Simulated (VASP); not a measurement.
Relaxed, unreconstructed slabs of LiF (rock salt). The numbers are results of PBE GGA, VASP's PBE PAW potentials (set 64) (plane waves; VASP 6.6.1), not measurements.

Slab and bulk use different k-meshes, so the surface energy is good to a few per cent at best.

Q: Order the faces (110) [20 atoms], (100) [12 atoms] by surface energy, lowest first.

A: (100) [12 atoms] (0.29 J/m²), (110) [20 atoms] (0.75 J/m²)

Runs of the series that failed, ran out of time, didn't relax or are held back are left out, and each face is given by its thickest slab.

The cell is a thin slab with vacuum, built from LiF (rock salt).
